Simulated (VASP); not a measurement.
These are PBEsol GGA, VASP's PBE PAW potentials (set 64) (plane waves; VASP) values and carry that method's errors.

Input for VASP

KPOINTS:
```
kpoints
0
gamma
  8 8 2
```

### INCAR
```
ALGO  =  Normal
EDIFF  =  1E-7
ENCUT  =  400
GGA  =  PS
ISIF  =  2
ISMEAR  =  -5
LASPH  =  T
LCHARG  =  T
LEFG  =  T
LMAXMIX  =  4
LORBIT  =  11
LREAL  =  F
LWAVE  =  F
NEDOS  =  601
NELM  =  100
PREC  =  Accurate
SYSTEM  =  GaS
```

POSCAR:
```
GaS
1
    3.5649563096    -0.0000000000    -0.0000000000
   -1.7824781547     3.0873429402    -0.0000000000
    0.0000000000     0.0000000000    16.0218896563
Ga S
4 4
Direct
  0.3333330000   0.6666670000   0.3258916430
  0.6666670000   0.3333330000   0.6741083570
  0.6666670000   0.3333330000   0.8258916430
  0.3333330000   0.6666670000   0.1741083570
  0.3333330000   0.6666670000   0.8937125064
  0.6666670000   0.3333330000   0.1062874936
  0.6666670000   0.3333330000   0.3937125064
  0.3333330000   0.6666670000   0.6062874936
```

POTCAR, in this order: Ga_d S (PBE.64 set). Program: vasp_std.

What VASP printed:

File OUTCAR:
```
 ion  position               nearest neighbor table
   1  0.333  0.667  0.326-   7 2.33   7 2.33   7 2.33   4 2.43
   2  0.667  0.333  0.674-   8 2.33   8 2.33   8 2.33   3 2.43
   3  0.667  0.333  0.826-   5 2.33   5 2.33   5 2.33   2 2.43
   4  0.333  0.667  0.174-   6 2.33   6 2.33   6 2.33   1 2.43
   5  0.333  0.667  0.894-   3 2.33   3 2.33   3 2.33
   6  0.667  0.333  0.106-   4 2.33   4 2.33   4 2.33
   7  0.667  0.333  0.394-   1 2.33   1 2.33   1 2.33
   8  0.333  0.667  0.606-   2 2.33   2 2.33   2 2.33
  LATTYP: Found a hexagonal cell.
 ALAT       =     3.5649563096
 C/A-ratio  =     4.4942737764
 Subroutine PRICEL returns:
 Original cell was already a primitive cell.
 Subroutine GETGRP returns: Found 24 space group operations
The static configuration has the point symmetry D_3d.
 The point group associated with its full space group is D_6h.
The dynamic configuration has the point symmetry D_3d.
 Subroutine INISYM returns: Found 24 space group operations
 Subroutine IBZKPT returns following result:
 Found     20 irreducible k-points:

 Following reciprocal coordinates:
            Coordinates               Weight
  0.000000  0.000000  0.000000      1.000000
...
```

File OSZICAR:
```
       N       E                     dE             d eps       ncg     rms          rms(c)
DAV:   1     0.682142024548E+03    0.68214E+03   -0.30699E+04  1906   0.212E+03
DAV:   2     0.795577869513E+02   -0.60258E+03   -0.58753E+03  1984   0.556E+02
DAV:   3    -0.290378675573E+02   -0.10860E+03   -0.10424E+03  2193   0.172E+02
DAV:   4    -0.368366431969E+02   -0.77988E+01   -0.77427E+01  2251   0.483E+01
DAV:   5    -0.371372359193E+02   -0.30059E+00   -0.30006E+00  2601   0.894E+00    0.132E+01
DAV:   6    -0.362893605261E+02    0.84788E+00   -0.16632E+00  2607   0.199E+01    0.841E+00
DAV:   7    -0.361969047079E+02    0.92456E-01   -0.12839E+00  2236   0.622E+00    0.110E+00
DAV:   8    -0.361858829452E+02    0.11022E-01   -0.26060E-01  2312   0.520E+00    0.142E+00
DAV:   9    -0.361872288858E+02   -0.13459E-02   -0.23719E-02  2342   0.102E+00    0.265E-01
DAV:  10    -0.361864283933E+02    0.80049E-03   -0.33785E-03  2550   0.492E-01    0.314E-01
DAV:  11    -0.361867003116E+02   -0.27192E-03   -0.31189E-03  2096   0.273E-01    0.812E-02
DAV:  12    -0.361866175749E+02    0.82737E-04   -0.43598E-04  2105   0.168E-01    0.186E-02
DAV:  13    -0.361866384132E+02   -0.20838E-04   -0.10843E-04  2305   0.530E-02    0.185E-02
DAV:  14    -0.361866354008E+02    0.30124E-05   -0.28460E-05  2110   0.377E-02    0.898E-03
DAV:  15    -0.361866360203E+02   -0.61953E-06   -0.42714E-06  2270   0.114E-02    0.257E-03
DAV:  16    -0.361866361437E+02   -0.12336E-06   -0.31570E-07  1817   0.334E-03    0.104E-03
DAV:  17    -0.361866362517E+02   -0.10806E-06   -0.70316E-08  1228   0.181E-03    0.383E-04
DAV:  18    -0.361866362448E+02    0.68831E-08   -0.39424E-08  1145   0.127E-03
   1 F= -.36186636E+02 E0= -.36186636E+02  d E =0.000000E+00
```

### OUTCAR
```
------------------------ aborting loop because EDIFF is reached ----------------------------------------
  FORCE on cell =-STRESS in cart. coord.  units (eV):
  Direction    XX          YY          ZZ          XY          YZ          ZX
  --------------------------------------------------------------------------------------
  Total       -0.1281161     -0.1281161     -0.0393799     -0.0000000      0.0000000      0.0000000
  in kB       -1.1640224     -1.1640225     -0.3577938     -0.0000000      0.0000000      0.0000000
  external PRESSURE =      -0.8952796 kB  Pullay stress =       0.0000000 kB
  volume of cell :      176.34
      direct lattice vectors                 reciprocal lattice vectors
     3.564956310  0.000000000  0.000000000     0.280508347  0.161951558  0.000000000
    -1.782478155  3.087342940  0.000000000     0.000000000  0.323903116  0.000000000
     0.000000000  0.000000000 16.021889656     0.000000000  0.000000000  0.062414610
  FREE ENERGIE OF THE ION-ELECTRON SYSTEM (eV)
  ---------------------------------------------------
  free  energy   TOTEN  =       -36.1866362448 eV

  energy  without entropy=      -36.1866362448  energy(sigma->0) =      -36.18663624

 total charge

# of ion       s       p       d       tot
------------------------------------------
    1        0.878   0.789  10.019  11.686
    2        0.878   0.789  10.019  11.686
    3        0.878   0.789  10.019  11.686
    4        0.878   0.789  10.019  11.686
    5        1.342   2.360   0.000   3.702
    6        1.342   2.360   0.000   3.702
    7        1.342   2.360   0.000   3.702
    8        1.342   2.360   0.000   3.702
--------------------------------------------------
tot          8.878  12.593  40.077  61.548
```
(Selected blocks of OUTCAR.)

Without a dispersion term in the relaxation, distances and binding between the weakly bound layers, chains or molecules are unreliable, and so is what depends on them.

The structure comes from a computed database's GaS entry (P6_3/mmc); how it stands against other phases isn't given here. It was relaxed first.
